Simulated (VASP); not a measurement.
# TaRu (I4/mmm) in VASP: single point with PBE

Aim: the single point of TaRu with PBE.

Everything below comes from runs of VASP 6.6.1. Logs are shortened: lines on timing, memory, paths and dates and some standing lists are left out, and cuts for length are marked.

## Step 1: The cell of the first run

The typed cell holds 2 atoms: a = 3.681 Å, b = 3.681 Å, c = 3.681 Å, α = 119.96°, β = 119.96°, γ = 90.06°.

The cell was generated, and may not be a known phase.

## Step 2: Single point, PBE

INCAR reads:

```
PREC     = Accurate       # precision mode
ENCUT    = 500            # plane-wave cutoff, eV
EDIFF    = 1E-6           # SCF threshold, eV
ISMEAR   = 0              # smearing method
SIGMA    = 0.1            # smearing width, eV
LREAL    = F              # projectors in reciprocal space
LASPH    = T              # aspherical terms in the spheres
NELM     = 120            # most SCF steps
ALGO     = Normal         # electronic algorithm
ISIF     = 2              # what is computed and relaxed
LWAVE    = F              # write WAVECAR
LCHARG   = F              # write CHGCAR
GGA      = PE             # functional
NBANDS   = 20             # bands
GGA_COMPAT= F
```

KPOINTS reads:

```
regular mesh
0
Gamma
  6 6 6
```

POSCAR reads:

```
TaRu
1.0
   -1.8417321975      1.8417321975      2.6018187667
    1.8417321975     -1.8417321975      2.6018187667
    1.8417321975      1.8417321975     -2.6018187667
Ta Ru
1 1
Direct
    0.0000000000      0.0000000000      0.0000000000
    0.5000000000      0.5000000000      0.0000000000
```

Potentials or basis: VASP PAW PBE potentials, release 64 (Ta_pv, Ru_pv).

Launch:

```bash
cat potpaw_PBE.64/Ta_pv/POTCAR potpaw_PBE.64/Ru_pv/POTCAR > POTCAR
mpirun -np 1 vasp_std > vasp.out
```

OUTCAR:

```text
PREC = Accurate
   ENCUT = 500
   EDIFF = 1E-6
   ISMEAR = 0
   LREAL = F
   LASPH = T
   NELM = 120
   ISIF = 2
   GGA = PE

 ion  position               nearest neighbor table
   1  0.000  0.000  0.000-   2 2.60   2 2.60   2 2.60   2 2.60   2 2.60   2 2.60
   2  0.500  0.500  0.000-   1 2.60   1 2.60   1 2.60   1 2.60   1 2.60   1 2.60

  LATTYP: Found a body centered tetragonal cell.
 ALAT       =     3.6834643950
 C/A-ratio  =     1.4127020042

  Lattice vectors:

 A1 = (  -1.8417321975,   1.8417321975,   2.6018187667)
 A2 = (   1.8417321975,  -1.8417321975,   2.6018187667)
 A3 = (   1.8417321975,   1.8417321975,  -2.6018187667)

Analysis of symmetry for initial positions (statically):
=====================================================================
 Subroutine PRICEL returns:
 Original cell was already a primitive cell.

 Routine SETGRP: Setting up the symmetry group for a
 body centered tetragonal supercell.

 Subroutine GETGRP returns: Found 16 space group operations
 (whereof 16 operations were pure point group operations)
 out of a pool of 16 trial point group operations.

The static configuration has the point symmetry D_4h.

Analysis of symmetry for dynamics (positions and initial velocities):
=====================================================================
 Subroutine PRICEL returns:
 Original cell was already a primitive cell.

 Routine SETGRP: Setting up the symmetry group for a
 body centered tetragonal supercell.

 Subroutine GETGRP returns: Found 16 space group operations
 (whereof 16 operations were pure point group operations)
 out of a pool of 16 trial point group operations.

The dynamic configuration has the point symmetry D_4h.

 Subroutine INISYM returns: Found 16 space group operations
 (whereof 16 operations are pure point group operations),
 and found     1 'primitive' translations

----------------------------------------------------------------------------------------

                                     Primitive cell

  volume of cell :      35.3012

  direct lattice vectors                    reciprocal lattice vectors
    -1.841732198  1.841732198  2.601818767     0.000000000  0.271483553  0.192173262
     1.841732198 -1.841732198  2.601818767     0.271483553  0.000000000  0.192173262
     1.841732198  1.841732198 -2.601818767     0.271483553  0.271483553  0.000000000

  length of vectors
     3.681496417  3.681496417  3.681496417     0.332616719  0.332616719  0.383935722

  position of ions in fractional coordinates (direct lattice)
     0.000000000  0.000000000  0.000000000
     0.500000000  0.500000000  0.000000000

  ion indices of the primitive-cell ions
   primitive index   ion index
                 1           1
                 2           2

----------------------------------------------------------------------------------------

 KPOINTS: regular mesh

Automatic generation of k-mesh.
 Grid dimensions read from file:
 generate k-points for:    6    6    6

 Generating k-lattice:

  Cartesian coordinates                     Fractional coordinates (reciprocal lattice)
     0.000000000  0.045247259  0.032028877     0.166666667  0.000000000  0.000000000
     0.045247259  0.000000000  0.032028877     0.000000000  0.166666667  0.000000000
     0.045247259  0.045247259  0.000000000     0.000000000  0.000000000  0.166666667

  Length of vectors
     0.055436120  0.055436120  0.063989287

  Shift w.r.t. Gamma in fractional coordinates (k-lattice)
     0.000000000  0.000000000  0.000000000

 Subroutine IBZKPT returns following result:
 ===========================================

 Found     30 irreducible k-points:

 Following reciprocal coordinates:
            Coordinates               Weight
  0.000000  0.000000  0.000000      1.000000
  0.166667 -0.000000  0.000000      8.000000
  0.333333  0.000000  0.000000      8.000000
  0.500000 -0.000000  0.000000      4.000000
  0.166667  0.166667  0.000000      8.000000
  0.333333  0.166667  0.000000     16.000000
[... 16 lines left out ...]
 -0.333333 -0.333333  0.166667      8.000000
 -0.166667 -0.333333  0.166667      8.000000
 [... further k-points ...]
   k-points           NKPTS =     30   k-points in BZ     NKDIM =     30   number of bands    NBANDS=     20
   number of dos      NEDOS =    301   number of ions     NIONS =      2
   total plane-waves  NPLWV =  21952
   dimension x,y,z NGX =    28 NGY =   28 NGZ =   28
   dimension x,y,z NGXF=    56 NGYF=   56 NGZF=   56
   ions per type =               1   1
   NGX,Y,Z   is equivalent  to a cutoff of  12.64, 12.64, 12.64 a.u.
   NGXF,Y,Z  is equivalent  to a cutoff of  25.29, 25.29, 25.29 a.u.
 SYSTEM =  unknown system
   PREC   = accura    normal or accurate (medium, high low for compatibility)
   ISTART =      0    job   : 0-new  1-cont  2-samecut
   ICHARG =      2    charge: 1-file 2-atom 10-const
   ISPIN  =      1    spin polarized calculation?
   LNONCOLLINEAR =      F non collinear calculations
   LSORBIT =      F    spin-orbit coupling
   LASPH  =      T    aspherical Exc in radial PAW
   ENCUT  =  500.0 eV  36.75 Ry    6.06 a.u.   6.71  6.71  6.71*2*pi/ulx,y,z
   NELM   =    120;   NELMIN=  2; NELMDL= -5     # of ELM steps
   EDIFF  = 0.1E-05   stopping-criterion for ELM
   LREAL  =      F    real-space projection
   EDIFFG = 0.1E-04   stopping-criterion for IOM
   NSW    =      0    number of steps for IOM
   IBRION =     -1    ionic relax: 0-MD 1-quasi-New 2-CG
   NFREE  =      0    steps in history (QN), initial steepest desc. (CG)
   ISIF   =      2    stress and relaxation
   ISYM   =      2    0-nonsym 1-usesym 2-fastsym
   POTIM  = 0.5000    time-step for ionic-motion
   TEBEG  =    0.0;   TEEND  =   0.0 temperature during run
   PSTRESS=    0.0 pullay stress
   NELECT =      25.0000    total number of electrons
   NUPDOWN=      -1.0000    fix difference up-down
   EMIN   =  10.00;   EMAX   =-10.00  energy-range for DOS
   EFERMI =   0.00;   METHOD = LEGACY
   ISMEAR =     0;   SIGMA  =   0.10  broadening in eV -4-tet -1-fermi 0-gaus
   EFERMI_NEDOS =   21; number of points for ismear=-14 and -15
   IALGO  =     38    algorithm
   IMIX   =      4    mixing-type and parameters
     AMIX     =   0.40;   BMIX     =  1.00
     AMIX_MAG =   1.60;   BMIX_MAG =  1.00
  volume/ion in A,a.u.               =      17.65       119.11
  Fermi-wavevector in a.u.,A,eV,Ry     =   1.459234  2.757552 28.971740  2.129363
  Thomas-Fermi vector in A             =   2.575825
   LORBIT       =      0    0 simple, 1 ext, 2 COOP (PROOUT), +10 PAW based schemes
   GGA     = PE    functional components
   LHFCALC =     F    Hartree Fock is set to
   AEXX    =    0.0000 exact exchange contribution
   IVDW    =     0    specifies the selected vdW correction
   LEPSILON=     F    determine dielectric tensor
   LRPA    =     F    only Hartree local field effects (RPA)
 non-spin polarized calculation
 Gauss-broadening in eV      SIGMA  =   0.10
  energy-cutoff  :      500.00
  volume of cell :       35.30
 maximum number of plane-waves:       934
   NGX = 13   NGY = 13   NGZ = 13

 number of electron      24.9999999 magnetization

 Free energy of the ion-electron system (eV)
  ---------------------------------------------------
  ext. energy  EPLUGINS =         0.00000000
  ---------------------------------------------------
  free energy    TOTEN  =       -20.36269071 eV

  energy without entropy =      -20.35068931  energy(sigma->0) =      -20.35669001

 E-fermi :   7.7159     XC(G=0): -12.5162

 val. band max:        7.4112133223   @ k =   0.3333   0.1667   0.1667
 cond. band min:       7.7249581572   @ k =   0.3333   0.1667   0.0000
 fundamental gap:      0.3137448349
 Fermi energy:         7.7158888620

 k-point     1 :       0.0000    0.0000    0.0000
  band No.  band energies     occupation
      1     -34.5832      2.00000
      2     -34.5795      2.00000
      3     -34.5795      2.00000
      4     -27.1086      2.00000
      5     -27.1082      2.00000
      6     -27.1082      2.00000
[... 12 lines left out ...]
     19      19.3381      0.00000
     20      19.5699      0.00000

 k-point     2 :       0.1667   -0.0000    0.0000
  band No.  band energies     occupation
      1     -34.5852      2.00000
      2     -34.5795      2.00000
      3     -34.5777      2.00000
      4     -27.1458      2.00000
      5     -27.1249      2.00000
      6     -27.1245      2.00000
[... 12 lines left out ...]
     19      17.3429      0.00000
     20      19.3377      0.00000

 k-point     3 :       0.3333    0.0000    0.0000
  band No.  band energies     occupation
      1     -34.5928      2.00000
      2     -34.5761      2.00000
      3     -34.5740      2.00000
      4     -27.2197      2.00000
      5     -27.1576      2.00000
      6     -27.1569      2.00000
[... 12 lines left out ...]
     19      19.3114      0.00000
     20      19.3630      0.00000

 k-point     4 :       0.5000   -0.0000    0.0000
  band No.  band energies     occupation
      1     -34.5968      2.00000
      2     -34.5742      2.00000
      3     -34.5722      2.00000
      4     -27.2561      2.00000
      5     -27.1739      2.00000
      6     -27.1730      2.00000
[... 12 lines left out ...]
     19      19.3363      0.00000
     20      20.3936      0.00000

 k-point     5 :       0.1667    0.1667    0.0000
  band No.  band energies     occupation
      1     -34.5931      2.00000
      2     -34.5845      2.00000
      3     -34.5723      2.00000
      4     -27.1959      2.00000
      5     -27.1539      2.00000
      6     -27.1215      2.00000
[... 12 lines left out ...]
     19      17.5252      0.00000
     20      18.9233      0.00000
[... 353 lines left out ...]
      6     -27.1547      2.00000
[... 12 lines left out ...]
     19      16.4636      0.00000
     20      17.7258      0.00000

 k-point    22 :      -0.1667    0.5000    0.1667
  band No.  band energies     occupation
      1     -34.6047      2.00000
      2     -34.5869      2.00000
      3     -34.5808      2.00000
      4     -27.2277      2.00000
      5     -27.1683      2.00000
      6     -27.1622      2.00000
[... 12 lines left out ...]
     19      18.7615      0.00000
     20      19.3382      0.00000

 k-point    23 :      -0.3333   -0.3333    0.1667
  band No.  band energies     occupation
      1     -34.6077      2.00000
      2     -34.6053      2.00000
      3     -34.5808      2.00000
      4     -27.2096      2.00000
      5     -27.1642      2.00000
      6     -27.1339      2.00000
[... 12 lines left out ...]
     19      16.1599      0.00000
     20      18.0346      0.00000

 k-point    24 :      -0.1667   -0.3333    0.1667
  band No.  band energies     occupation
      1     -34.5947      2.00000
      2     -34.5876      2.00000
      3     -34.5822      2.00000
      4     -27.2094      2.00000
      5     -27.1410      2.00000
      6     -27.1333      2.00000
[... 12 lines left out ...]
     19      18.7941      0.00000
     20      18.9308      0.00000

 [... further k-points ...]

------------------------ aborting loop because EDIFF is reached ----------------------------------------

  FORCE on cell =-STRESS in cart. coord.  units (eV):
  Direction    XX          YY          ZZ          XY          YZ          ZX
  --------------------------------------------------------------------------------------
  -------------------------------------------------------------------------------------
  Total        0.0469709      0.0469709      0.0829098      0.0000000     -0.0000000      0.0000000
  in kB        2.1318142      2.1318142      3.7629346      0.0000000     -0.0000000      0.0000000
  external PRESSURE =       2.6755210 kB  Pullay stress =       0.0000000 kB

 VOLUME and BASIS-vectors are now :
 -----------------------------------------------------------------------------
  energy-cutoff  :      500.00
  volume of cell :       35.30
      direct lattice vectors                 reciprocal lattice vectors
    -1.841732198  1.841732198  2.601818767     0.000000000  0.271483553  0.192173262
     1.841732198 -1.841732198  2.601818767     0.271483553  0.000000000  0.192173262
     1.841732198  1.841732198 -2.601818767     0.271483553  0.271483553  0.000000000

 POSITION                                       TOTAL-FORCE (eV/Angst)
 -----------------------------------------------------------------------------------
      0.00000      0.00000      0.00000         0.000000      0.000000      0.000000
      0.00000      0.00000      2.60182         0.000000      0.000000     -0.000000
 -----------------------------------------------------------------------------------
    total drift:                                0.000000     -0.000000      0.000000

  FREE ENERGIE OF THE ION-ELECTRON SYSTEM (eV)
  ---------------------------------------------------
  free  energy   TOTEN  =       -20.3626907123 eV

  energy  without entropy=      -20.3506893051  energy(sigma->0) =      -20.35669001
```

It took 16 s on 1 thread of Intel Xeon 8481C, shared host; peak memory 0.17 GiB.

Results:

```
Free energy            : -20.3627 eV
Pressure               : 0.3 GPa
Band gap on the k mesh : zero (an odd number of electrons rules out a gap without spin polarisation)
```

Caveat: spin-orbit coupling is left out, which moves the levels of the heavy elements.

The gap in the log of VASP goes by the Fermi energy; the results here count the filled bands.